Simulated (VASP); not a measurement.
Method: PBEsol GGA, VASP's PBE PAW potentials (set 64) (plane waves; VASP).

The input files of a VASP run:

**POSCAR**
```
AlB2
1
    1.4989122960    -2.5961917931    -0.0000000000
    1.4989122960     2.5961917931    -0.0000000000
    0.0000000000     0.0000000000     3.2711060966
Al B
1 2
Direct
  0.0000000000   0.0000000000   1.0000000000
  0.3500117610   0.6833457610   0.5000000000
  0.6666670000   0.3333330000   0.5000000000
```

INCAR:
```
ALGO = Normal   ! blocked Davidson
SIGMA = 0.1
EDIFF = 1E-7
ENCUT = 600
NELM = 100   ! most electronic steps
GGA = PS   ! PBEsol
PREC = Accurate
ISMEAR = 1   ! Methfessel-Paxton
ISIF = 2   ! forces and stress, cell fixed
LREAL = .False.
LASPH = .True.   ! aspherical one-centre terms
LWAVE = .False.
LCHARG = .False.
SYSTEM = AlB2
```

File KPOINTS:
```
Regular mesh
0
G
 12 12 10
0 0 0
```

POTCAR, in this order: Al B (PBE.64 set). Program: vasp_std.

Output

**OUTCAR**
```
 ion  position               nearest neighbor table
   1  0.000  0.000  0.000-   2 2.35   2 2.35   3 2.38   3 2.38   3 2.38   3 2.38   3 2.38   3 2.38
                             2 2.38   2 2.38   2 2.41   2 2.41
   2  0.350  0.683  0.500-   3 1.69   3 1.73   3 1.77   1 2.35   1 2.35   1 2.38   1 2.38   1 2.41
                             1 2.41
   3  0.667  0.333  0.500-   2 1.69   2 1.73   2 1.77   1 2.38   1 2.38   1 2.38   1 2.38   1 2.38
                             1 2.38
  LATTYP: Found a hexagonal cell.
 ALAT       =     2.9978241939
 C/A-ratio  =     1.0911600831
 Subroutine PRICEL returns:
 Original cell was already a primitive cell.
 Subroutine GETGRP returns: Found  2 space group operations
The static configuration has the point symmetry C_1h.
The dynamic configuration has the point symmetry C_1h.
 Subroutine INISYM returns: Found  2 space group operations
 Subroutine IBZKPT returns following result:
 Found    444 irreducible k-points:

 Following reciprocal coordinates:
            Coordinates               Weight
  0.000000  0.000000  0.000000      1.000000
  0.083333  0.000000  0.000000      2.000000
  0.000000  0.083333  0.000000      2.000000
 -0.083333  0.083333  0.000000      2.000000
...
```

File OSZICAR:
```
       N       E                     dE             d eps       ncg     rms          rms(c)
DAV:   1     0.811182616135E+01    0.81118E+01   -0.42375E+03  7272   0.991E+02
DAV:   2    -0.194951521861E+02   -0.27607E+02   -0.26607E+02  9888   0.134E+02
DAV:   3    -0.198642402876E+02   -0.36909E+00   -0.36111E+00  9632   0.184E+01
DAV:   4    -0.198651054526E+02   -0.86517E-03   -0.86515E-03 10912   0.798E-01
DAV:   5    -0.198651067203E+02   -0.12677E-05   -0.12677E-05 10008   0.193E-02    0.553E+00
DAV:   6    -0.185565044888E+02    0.13086E+01   -0.28704E+00  8232   0.990E+00    0.258E+00
DAV:   7    -0.183656845300E+02    0.19082E+00   -0.92960E-01  9672   0.568E+00    0.877E-01
DAV:   8    -0.183619250261E+02    0.37595E-02   -0.14431E-02  7936   0.132E+00    0.165E-01
DAV:   9    -0.183617201481E+02    0.20488E-03   -0.10885E-03 10208   0.212E-01    0.585E-02
DAV:  10    -0.183617203119E+02   -0.16377E-06   -0.17713E-05  9592   0.429E-02    0.200E-02
DAV:  11    -0.183617202884E+02    0.23543E-07   -0.10055E-06 10560   0.915E-03    0.361E-03
DAV:  12    -0.183617202252E+02    0.63215E-07   -0.38431E-08  7128   0.156E-03
   1 F= -.18361720E+02 E0= -.18361755E+02  d E =0.104210E-03
```

### OUTCAR
```
------------------------ aborting loop because EDIFF is reached ----------------------------------------
  FORCE on cell =-STRESS in cart. coord.  units (eV):
  Direction    XX          YY          ZZ          XY          YZ          ZX
  --------------------------------------------------------------------------------------
  Total        0.1721944      0.0921471     -0.2270968      0.2369144      0.0000000      0.0000000
  in kB       10.8365740      5.7990208    -14.2916998     14.9095461      0.0000000      0.0000000
  external PRESSURE =       0.7812983 kB  Pullay stress =       0.0000000 kB
  volume of cell :       25.46
      direct lattice vectors                 reciprocal lattice vectors
     1.498912296 -2.596191793  0.000000000     0.333575221 -0.192589778  0.000000000
     1.498912296  2.596191793  0.000000000     0.333575221  0.192589778  0.000000000
     0.000000000  0.000000000  3.271106097     0.000000000  0.000000000  0.305706990
 POSITION                                       TOTAL-FORCE (eV/Angst)
 -----------------------------------------------------------------------------------
      0.00000      0.00000      0.00000         0.097834     -0.006144      0.000000
      1.54891      0.86540      1.63555        -0.974130     -0.052075      0.000000
      1.49891     -0.86540      1.63555         0.876295      0.058219      0.000000
 -----------------------------------------------------------------------------------
    total drift:                               -0.000001      0.000003      0.000000
  FREE ENERGIE OF THE ION-ELECTRON SYSTEM (eV)
  ---------------------------------------------------
  free  energy   TOTEN  =       -18.3617202252 eV

  energy  without entropy=      -18.3618244347  energy(sigma->0) =      -18.36175496
```
(Selected blocks of OUTCAR.)

The compound is AlB2 in the AlB2 type structure. This cell was strained or had an atom moved on purpose. The electron count is odd and the run is not spin-polarised, which forces a metal.
